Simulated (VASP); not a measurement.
Data:

```
CELL_PARAMETERS angstrom
      0.00000     3.15726     3.31443
      3.20580     0.00000     3.31443
      3.20580     3.15726     0.00000
ATOMIC_POSITIONS crystal
  Sn 0.00000 0.00000 0.00000
  Sn 0.24505 0.25495 0.25495
```

Method: PBE GGA, VASP's PBE PAW potentials (set 64) (plane waves; VASP). Settings: 400 eV cut-off, 6×6×6 Γ-centred mesh, Gaussian smearing of 0.050 eV, potentials Sn_d.

Q: Give the force on each atom (eV/Å).

A: 
```tsv
atom	Fx	Fy	Fz
Sn1	0.255	0.000	0.000
Sn2	-0.255	0.000	0.000
```

Q: Give the stress tensor in GPa (positive for a compressed cell).

A: 
```
 4.38   0.00   0.00
 0.00   4.82  -0.83
 0.00  -0.83   3.35
```
The pressure is its mean diagonal, 4.18 GPa.

The compound is Sn in the diamond structure, grey tin, stable below 13 °C. The cell was not relaxed at this level, atoms are displaced from their ideal sites. The run is one of a series of settings (KPOINTS 6×6×6 Γ-centred mesh against the base run), some of them coarse on purpose.
